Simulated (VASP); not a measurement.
Output of a VASP run:

OSZICAR:
```
       N       E                     dE             d eps       ncg     rms          rms(c)
DAV:   1     0.257894035365E+02    0.25789E+02   -0.67017E+03 20353   0.152E+03
DAV:   2    -0.204264016106E+02   -0.46216E+02   -0.40014E+02 17745   0.328E+02
DAV:   3    -0.259470145905E+02   -0.55206E+01   -0.45539E+01 19152   0.213E+02
DAV:   4    -0.262478897469E+02   -0.30088E+00   -0.26924E+00 20077   0.233E+01
DAV:   5    -0.262607721156E+02   -0.12882E-01   -0.11823E-01 19528   0.293E+00    0.417E+01
DAV:   6    -0.252069660634E+02    0.10538E+01   -0.10631E+00 20560   0.322E+01    0.167E+01
DAV:   7    -0.248544935705E+02    0.35247E+00   -0.73420E-01 21349   0.256E+01    0.720E-01
DAV:   8    -0.248406654442E+02    0.13828E-01   -0.12483E-02 21762   0.158E+00    0.258E-01
DAV:   9    -0.248400742095E+02    0.59123E-03   -0.43730E-04 20980   0.202E-01    0.380E-02
DAV:  10    -0.248400895991E+02   -0.15390E-04   -0.49050E-05 19158   0.667E-02    0.532E-03
DAV:  11    -0.248400888704E+02    0.72875E-06   -0.74495E-07 16243   0.182E-02    0.286E-03
DAV:  12    -0.248400880301E+02    0.84023E-06   -0.46167E-08 10084   0.626E-03    0.453E-04
DAV:  13    -0.248400880143E+02    0.15836E-07   -0.18805E-08  9742   0.544E-03
   1 F= -.24840088E+02 E0= -.24840434E+02  d E =0.103856E-02
```

File OUTCAR:
```
------------------------ aborting loop because EDIFF is reached ----------------------------------------
  FORCE on cell =-STRESS in cart. coord.  units (eV):
  Direction    XX          YY          ZZ          XY          YZ          ZX
  --------------------------------------------------------------------------------------
  Total       -0.0035801      0.1312391      0.0006707     -0.1460446      0.0000000      0.0000000
  in kB       -0.1921232      7.0429395      0.0359940     -7.8374750      0.0000000      0.0000000
  external PRESSURE =       2.2956034 kB  Pullay stress =       0.0000000 kB
  volume of cell :       29.86
      direct lattice vectors                 reciprocal lattice vectors
     1.386126670 -2.400841703  0.000000000     0.360717394 -0.208260294  0.000000000
     1.386126670  2.400841703  0.000000000     0.360717394  0.208260294  0.000000000
     0.000000000  0.000000000  4.485631438     0.000000000  0.000000000  0.222934054
 POSITION                                       TOTAL-FORCE (eV/Angst)
 -----------------------------------------------------------------------------------
      1.38613      0.80028      1.12141         0.357743      0.002291     -0.000000
      1.46113     -0.80028      3.36422        -0.357743     -0.002291      0.000000
 -----------------------------------------------------------------------------------
    total drift:                               -0.000000      0.000000     -0.000000
  FREE ENERGIE OF THE ION-ELECTRON SYSTEM (eV)
  ---------------------------------------------------
  free  energy   TOTEN  =       -24.8400880143 eV

  energy  without entropy=      -24.8411265697  energy(sigma->0) =      -24.84043420
```
(Selected blocks of OUTCAR.)

File POSCAR:
```
Re
1
    1.3861266704    -2.4008417029    -0.0000000000
    1.3861266704     2.4008417029     0.0000000000
    0.0000000000     0.0000000000     4.4856314381
Re
2
Direct
  0.3333330000   0.6666670000   0.2500000000
  0.6937208045   0.3603868045   0.7500000000
```

Question: Write an INCAR and KPOINTS that could have produced this output.

Answer: One answer among several that fit: the input of the run itself, PBE GGA, plane waves, VASP's PBE PAW potentials (set 64).

INCAR:
```
! general
SYSTEM =Re
PREC   =Accurate
ENCUT  =480   ! plane-wave cut-off (eV)
LREAL  =.FALSE.   ! projection in real space or not
LASPH  =.TRUE.   ! aspherical one-centre terms

! electronic loop
EDIFF  =1E-7   ! SCF stop (eV)
NELM   =100   ! most electronic steps
ALGO   =Normal   ! blocked Davidson
LMAXMIX=6   ! l cut-off of mixed one-centre charges

! smearing
ISMEAR =1   ! Methfessel-Paxton
SIGMA  =0.1

! functional
GGA    =PE   ! PBE

! ions
ISIF   =2   ! forces and stress, cell fixed

! output
LWAVE  =.FALSE.
LCHARG =.FALSE.
```

### KPOINTS
```
Automatic mesh
0
Gamma
  14 14 8
0 0 0
```

POTCAR, in this order: Re (PBE.64 set). Program: vasp_std.

The compound is Re in the hcp structure. This cell was strained or had an atom moved on purpose.
